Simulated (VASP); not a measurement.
Calculation: PBE GGA, VASP's PBE PAW potentials (set 64) (plane waves; VASP 6.6.1).

VASP input:

### INCAR
```
! general
SYSTEM   =  GaN
PREC     =  Accurate
ENCUT    =  600   ! plane-wave cut-off (eV)
LREAL    =  .FALSE.
LASPH    =  .TRUE.   ! aspherical one-centre terms

! electronic loop
EDIFF    =  1E-7   ! SCF stop (eV)
NELM     =  100
ALGO     =  Normal   ! blocked Davidson
LMAXMIX  =  4   ! l cut-off of mixed one-centre charges

! smearing
ISMEAR   =  0   ! Gaussian
SIGMA    =  0.05   ! width (eV)

! functional
GGA      =  PE

! ions
IBRION   =  2   ! conjugate gradients
NSW      =  40
ISIF     =  3   ! ions, shape and volume
EDIFFG   =  -0.01
PSTRESS  =  200   ! kbar

! output
LWAVE    =  .FALSE.
LCHARG   =  .FALSE.
```

File POSCAR:
```
GaN
1
    1.5592010295    -2.7006153624     0.0000000000
    1.5592010295     2.7006153624     0.0000000000
    0.0000000000     0.0000000000     5.0775973516
Ga N
2 2
Direct
  0.6666670000   0.3333330000   0.5001535338
  0.3333330000   0.6666670000   0.0001535338
  0.6666670000   0.3333330000   0.8768464662
  0.3333330000   0.6666670000   0.3768464662
```

File KPOINTS:
```
Automatic mesh
0
Gamma
8 8 4
0 0 0
```

POTCAR, in this order: Ga_d N (PBE.64 set). Program: vasp_std.

What VASP printed:

OUTCAR:
```
 ion  position               nearest neighbor table
   1  0.667  0.333  0.500-   4 1.91   4 1.91   4 1.91   3 1.91
   2  0.333  0.667  0.000-   3 1.91   3 1.91   3 1.91   4 1.91
   3  0.667  0.333  0.877-   2 1.91   2 1.91   2 1.91   1 1.91
   4  0.333  0.667  0.377-   1 1.91   1 1.91   1 1.91   2 1.91
  LATTYP: Found a hexagonal cell.
 ALAT       =     3.1184020244
 C/A-ratio  =     1.6282690018
 Subroutine PRICEL returns:
 Original cell was already a primitive cell.
 Subroutine GETGRP returns: Found 12 space group operations
The static configuration has the point symmetry C_3v.
 The point group associated with its full space group is C_6v.
The dynamic configuration has the point symmetry C_3v.
 Subroutine INISYM returns: Found 12 space group operations
 Subroutine IBZKPT returns following result:
 Found     30 irreducible k-points:

 Following reciprocal coordinates:
            Coordinates               Weight
  0.000000  0.000000  0.000000      1.000000
  0.125000 -0.000000  0.000000      6.000000
  0.250000 -0.000000  0.000000      6.000000
  0.375000 -0.000000  0.000000      6.000000
  0.500000 -0.000000  0.000000      3.000000
  0.125000  0.125000  0.000000      6.000000
  0.250000  0.125000  0.000000     12.000000
  0.375000  0.125000  0.000000     12.000000
  0.250000  0.250000  0.000000      6.000000
  0.375000  0.250000  0.000000      6.000000
  0.000000  0.000000  0.250000      2.000000
  0.125000 -0.000000  0.250000     12.000000
  0.250000 -0.000000  0.250000     12.000000
  0.375000 -0.000000  0.250000     12.000000
  0.500000 -0.000000  0.250000      6.000000
  0.125000  0.125000  0.250000     12.000000
  0.250000  0.125000  0.250000     24.000000
  0.375000  0.125000  0.250000     24.000000
  0.250000  0.250000  0.250000     12.000000
  0.375000  0.250000  0.250000     12.000000
  0.000000  0.000000  0.500000      1.000000
  0.125000 -0.000000  0.500000      6.000000
  0.250000 -0.000000  0.500000      6.000000
  0.375000 -0.000000  0.500000      6.000000
  0.500000 -0.000000  0.500000      3.000000
  0.125000  0.125000  0.500000      6.000000
  0.250000  0.125000  0.500000     12.000000
  0.375000  0.125000  0.500000     12.000000
  0.250000  0.250000  0.500000      6.000000
  0.375000  0.250000  0.500000      6.000000
   k-points           NKPTS =     30   k-points in BZ     NKDIM =     30   number of bands    NBANDS=     22
   number of dos      NEDOS =    301   number of ions     NIONS =      4
   total plane-waves  NPLWV =  32928
   dimension x,y,z NGX =    28 NGY =   28 NGZ =   42
   dimension x,y,z NGXF=    56 NGYF=   56 NGZF=   84
   ions per type =               2   2
   PREC   = accura    normal or accurate (medium, high low for compatibility)
   ISTART =      0    job   : 0-new  1-cont  2-samecut
   ICHARG =      2    charge: 1-file 2-atom 10-const
   ISPIN  =      1    spin polarized calculation?
   LNONCOLLINEAR =      F non collinear calculations
   LSORBIT =      F    spin-orbit coupling
   INIWAV =      1    electr: 0-lowe 1-rand  2-diag
   ENCUT  =  600.0 eV  44.10 Ry    6.64 a.u.   6.23  6.23 10.14*2*pi/ulx,y,z
   NELM   =    100;   NELMIN=  2; NELMDL= -5     # of ELM steps
   EDIFF  = 0.1E-06   stopping-criterion for ELM
   LREAL  =      F    real-space projection
   NLSPLINE    = F    spline interpolate recip. space projectors
   LMAXMIX     =    4 max onsite mixed and CHGCAR
   VOSKOWN=      0    Vosko Wilk Nusair interpolation
   EDIFFG = -.1E-01   stopping-criterion for IOM
   NSW    =     40    number of steps for IOM
   NBLOCK =      1;   KBLOCK =     40    inner block; outer block
   IBRION =      2    ionic relax: 0-MD 1-quasi-New 2-CG
   NFREE  =      1    steps in history (QN), initial steepest desc. (CG)
...
```

### OSZICAR
```
       N       E                     dE             d eps       ncg     rms          rms(c)
DAV:   1     0.291670159726E+03    0.29167E+03   -0.20150E+04  1398   0.338E+03
DAV:   2     0.900511094036E+01   -0.28267E+03   -0.27442E+03  1440   0.574E+02
DAV:   3    -0.269111127340E+02   -0.35916E+02   -0.35647E+02  1536   0.165E+02
DAV:   4    -0.283047953919E+02   -0.13937E+01   -0.13890E+01  1818   0.345E+01
DAV:   5    -0.283291723847E+02   -0.24377E-01   -0.24363E-01  1566   0.410E+00    0.113E+01
DAV:   6    -0.239575382168E+02    0.43716E+01   -0.15106E+01  2394   0.619E+01    0.307E+00
DAV:   7    -0.241047476294E+02   -0.14721E+00   -0.21466E+00  1428   0.127E+01    0.279E+00
DAV:   8    -0.241055942047E+02   -0.84658E-03   -0.31928E-01  1936   0.104E+01    0.899E-01
DAV:   9    -0.240789245676E+02    0.26670E-01   -0.12749E-01  2332   0.663E+00    0.302E-01
DAV:  10    -0.240799519923E+02   -0.10274E-02   -0.80142E-03  1482   0.946E-01    0.990E-02
DAV:  11    -0.240799491275E+02    0.28648E-05   -0.11470E-03  1984   0.742E-01    0.169E-02
DAV:  12    -0.240799600115E+02   -0.10884E-04   -0.12923E-04  1738   0.158E-01    0.118E-02
DAV:  13    -0.240799609927E+02   -0.98124E-06   -0.21690E-05  2154   0.510E-02    0.412E-03
DAV:  14    -0.240799613524E+02   -0.35967E-06   -0.61614E-06  1750   0.192E-02    0.406E-03
DAV:  15    -0.240799613397E+02    0.12633E-07   -0.46632E-07  1536   0.784E-03
   1 F= -.18742036E+02 E0= -.18742036E+02  d E =-.187420E+02
       N       E                     dE             d eps       ncg     rms          rms(c)
DAV:   1    -0.240800708234E+02   -0.10947E-03   -0.44471E-03  1440   0.542E-01    0.436E-02
DAV:   2    -0.240800481621E+02    0.22661E-04   -0.14900E-04  1878   0.173E-01    0.257E-02
DAV:   3    -0.240800309813E+02    0.17181E-04   -0.24219E-05  1758   0.777E-02    0.242E-03
DAV:   4    -0.240800316819E+02   -0.70067E-06   -0.75215E-06  1368   0.288E-02    0.137E-03
DAV:   5    -0.240800316758E+02    0.61682E-08   -0.25725E-07  1256   0.519E-03
   2 F= -.18742061E+02 E0= -.18742061E+02  d E =-.254619E-04
```

**OUTCAR**
```
------------------------ aborting loop because EDIFF is reached ----------------------------------------
  FORCE on cell =-STRESS in cart. coord.  units (eV):
  Direction    XX          YY          ZZ          XY          YZ          ZX
  --------------------------------------------------------------------------------------
  Total        5.3302007      5.3302005      5.3499181      0.0000000      0.0000000      0.0000000
  in kB      199.7088868    199.7088801    200.4476477      0.0000000      0.0000000      0.0000000
  external PRESSURE =      -0.0448618 kB  Pullay stress =     200.0000000 kB
  volume of cell :       42.76
      direct lattice vectors                 reciprocal lattice vectors
     1.558926980 -2.700140690  0.000000000     0.320733432 -0.185175536 -0.000000000
     1.558926980  2.700140690 -0.000000000     0.320733432  0.185175536  0.000000000
     0.000000000 -0.000000000  5.079425435     0.000000000  0.000000000  0.196872661
  FREE ENERGIE OF THE ION-ELECTRON SYSTEM (eV)
  ---------------------------------------------------
  free  energy   TOTEN  =       -24.0800316758 eV

  energy  without entropy=      -24.0800316758  energy(sigma->0) =      -24.08003168
  enthalpy is  TOTEN    =       -18.7420612251 eV   P V=        5.3379704506

 reached required accuracy - stopping structural energy minimisation
```
(Selected blocks of OUTCAR.)

CONTCAR:
```
GaN
   1.00000000000000
     1.5589269804977184   -2.7001406904868981    0.0000000000000000
     1.5589269804977184    2.7001406904868981   -0.0000000000000000
     0.0000000000000000   -0.0000000000000000    5.0794254345570788
  Ga              N
     2     2
Direct
     0.6666669999999968    0.3333330000000032    0.5002491756232620
     0.3333330000000032    0.6666669999999968    0.0002491756232620
     0.6666669999999968    0.3333330000000032    0.8767508243767405
     0.3333330000000032    0.6666669999999968    0.3767508243767405
```

File OUTCAR:
```
 val. band max:        6.0670889729   @ k =   0.0000   0.0000   0.0000

 cond. band min:       8.4217519701   @ k =   0.0000   0.0000   0.0000


 Fermi energy:         6.2739273281

 k-point     1 :       0.0000    0.0000    0.0000
  band No.  band energies     occupation
      1     -10.5058      2.00000
      2      -9.3672      2.00000
      3      -7.4430      2.00000
      4      -7.4251      2.00000
      5      -7.4251      2.00000
      6      -7.3498      2.00000
      7      -7.3498      2.00000
      8      -7.1122      2.00000
      9      -7.1122      2.00000
     10      -6.9939      2.00000
     11      -6.9939      2.00000
     12      -5.7660      2.00000
     13      -1.4419      2.00000
     14       4.9489      2.00000
     15       4.9489      2.00000
     16       6.0158      2.00000
     17       6.0671      2.00000
     18       6.0671      2.00000
     19       8.4218      0.00000
     20      10.7620      0.00000
     21      15.6397      0.00000
     22      16.3462      0.00000

 k-point     2 :       0.1250   -0.0000    0.0000
  band No.  band energies     occupation
      1     -10.3353      2.00000
      2      -9.3187      2.00000
      3      -7.4246      2.00000
      4      -7.3993      2.00000
      5      -7.3809      2.00000
      6      -7.3282      2.00000
      7      -7.3135      2.00000
      8      -7.1283      2.00000
      9      -7.1133      2.00000
     10      -7.0260      2.00000
     11      -6.9898      2.00000
     12      -5.6523      2.00000
     13      -1.2034      2.00000
     14       3.8504      2.00000
     15       4.6123      2.00000
     16       4.9378      2.00000
     17       5.8461      2.00000
     18       5.9166      2.00000
     19       9.4171      0.00000
     20      11.6350      0.00000
     21      15.0192      0.00000
     22      15.5525      0.00000

 k-point     3 :       0.2500   -0.0000    0.0000
  band No.  band energies     occupation
      1      -9.9195      2.00000
...
```

The compound is GaN in the wurtzite structure. This run relaxes it under an external pressure of 20 GPa. Symmetry was kept, so distortions that lower it aren't found.
